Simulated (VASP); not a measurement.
Output of a VASP run:

### OSZICAR
```
       N       E                     dE             d eps       ncg     rms          rms(c)
DAV:   1     0.642490196587E+02    0.64249E+02   -0.67629E+03   480   0.991E+02
DAV:   2    -0.653065871307E+01   -0.70780E+02   -0.65924E+02   632   0.197E+02
DAV:   3    -0.102979454276E+02   -0.37673E+01   -0.37428E+01   640   0.438E+01
DAV:   4    -0.104486864837E+02   -0.15074E+00   -0.15066E+00   728   0.824E+00
DAV:   5    -0.104504827136E+02   -0.17962E-02   -0.17961E-02   632   0.913E-01    0.160E+01
DAV:   6    -0.100493961169E+02    0.40109E+00   -0.93380E-01   568   0.507E+00    0.109E+01
DAV:   7    -0.100544580550E+02   -0.50619E-02   -0.34824E-01   708   0.362E+00    0.373E+00
DAV:   8    -0.100555520450E+02   -0.10940E-02   -0.52364E-02   568   0.137E+00    0.664E-01
DAV:   9    -0.100554058698E+02    0.14618E-03   -0.24550E-03   616   0.347E-01    0.218E-01
DAV:  10    -0.100559821415E+02   -0.57627E-03   -0.60082E-04   568   0.176E-01    0.361E-02
DAV:  11    -0.100560210842E+02   -0.38943E-04   -0.67538E-05   596   0.585E-02    0.188E-02
DAV:  12    -0.100560285608E+02   -0.74767E-05   -0.12030E-05   572   0.276E-02    0.191E-02
DAV:  13    -0.100560287711E+02   -0.21030E-06   -0.57864E-07   472   0.558E-03
   1 F= -.10056029E+02 E0= -.10056029E+02  d E =-.100560E+02
       N       E                     dE             d eps       ncg     rms          rms(c)
DAV:   1    -0.101137414231E+02   -0.57713E-01   -0.13167E+00   544   0.921E+00    0.196E+00
DAV:   2    -0.100726238281E+02    0.41118E-01   -0.11324E-01   592   0.266E+00    0.850E-01
DAV:   3    -0.100591934392E+02    0.13430E-01   -0.29063E-02   796   0.120E+00    0.708E-01
DAV:   4    -0.100592154046E+02   -0.21965E-04   -0.34763E-03   896   0.357E-01    0.434E-01
DAV:   5    -0.100596113291E+02   -0.39592E-03   -0.22394E-03   780   0.261E-01    0.424E-02
DAV:   6    -0.100596026317E+02    0.86974E-05   -0.43380E-05   588   0.521E-02    0.267E-02
DAV:   7    -0.100596004903E+02    0.21414E-05   -0.57274E-06   724   0.233E-02    0.647E-03
DAV:   8    -0.100596009020E+02   -0.41167E-06   -0.48911E-07   372   0.635E-03
   2 F= -.10059601E+02 E0= -.10059601E+02  d E =-.357213E-02
       N       E                     dE             d eps       ncg     rms          rms(c)
DAV:   1    -0.100620916939E+02   -0.24912E-02   -0.54023E-02   552   0.186E+00    0.386E-01
DAV:   2    -0.100603327852E+02    0.17589E-02   -0.44500E-03   592   0.539E-01    0.162E-01
DAV:   3    -0.100597769585E+02    0.55583E-03   -0.14244E-03   788   0.262E-01    0.126E-01
DAV:   4    -0.100598015342E+02   -0.24576E-04   -0.93853E-05   872   0.612E-02    0.767E-02
DAV:   5    -0.100598300404E+02   -0.28506E-04   -0.93088E-05   792   0.528E-02    0.978E-03
DAV:   6    -0.100598296914E+02    0.34904E-06   -0.21288E-06   516   0.123E-02
   3 F= -.10059830E+02 E0= -.10059830E+02  d E =-.380092E-02
```

### OUTCAR
```
------------------------ aborting loop because EDIFF is reached ----------------------------------------
  FORCE on cell =-STRESS in cart. coord.  units (eV):
  Direction    XX          YY          ZZ          XY          YZ          ZX
  --------------------------------------------------------------------------------------
  Total        0.0021970      0.0021970      0.0021970     -0.0000000      0.0000000      0.0000000
  in kB        0.0631943      0.0631943      0.0631943     -0.0000000      0.0000000      0.0000000
  external PRESSURE =       0.0631943 kB  Pullay stress =       0.0000000 kB
  volume of cell :       55.70
      direct lattice vectors                 reciprocal lattice vectors
     0.000000000  3.031170077  3.031170077    -0.164952803  0.164952803  0.164952803
     3.031170077  0.000000000  3.031170077     0.164952803 -0.164952803  0.164952803
     3.031170077  3.031170077  0.000000000     0.164952803  0.164952803 -0.164952803
 POSITION                                       TOTAL-FORCE (eV/Angst)
 -----------------------------------------------------------------------------------
      0.00000      0.00000      0.00000         0.000000      0.000000      0.000000
      3.03117      3.03117      3.03117        -0.000000     -0.000000     -0.000000
 -----------------------------------------------------------------------------------
    total drift:                                0.000000      0.000000      0.000000
  FREE ENERGIE OF THE ION-ELECTRON SYSTEM (eV)
  ---------------------------------------------------
  free  energy   TOTEN  =       -10.0598296914 eV

  energy  without entropy=      -10.0598296914  energy(sigma->0) =      -10.05982969

 reached required accuracy - stopping structural energy minimisation
```
(Selected blocks of OUTCAR.)

**POSCAR**
```
SrS
1
    0.0000000000     3.0100000000     3.0100000000
    3.0100000000     0.0000000000     3.0100000000
    3.0100000000     3.0100000000     0.0000000000
Sr S
1 1
Direct
  0.0000000000   0.0000000000   0.0000000000
  0.5000000000   0.5000000000   0.5000000000
```

Task: Reconstruct the remaining input files.

Result: This is not unique; one that fits is the input of the run itself, PBE GGA, plane waves, VASP's PBE PAW potentials (set 64).

INCAR:
```
SYSTEM = SrS
PREC = Accurate
ENCUT = 400
EDIFF = 1E-6
NELM = 100
ALGO = Normal
LREAL = .FALSE.
LASPH = .TRUE.
ISMEAR = 0
SIGMA = 0.05
GGA = PE
LMAXMIX = 4
LWAVE = .FALSE.
LCHARG = .FALSE.
IBRION = 2
ISIF = 3
NSW = 60
EDIFFG = -0.01
```

### KPOINTS
```
Automatic mesh
0
Gamma
7 7 7
0 0 0
```

POTCAR, in this order: Sr_sv S (PBE.64 set). Program: vasp_std.

Energy and stress use the plane-wave basis of the starting cell.

The compound is SrS in the rock salt structure. This run relaxes it. Symmetry was kept, so distortions that lower it aren't found.
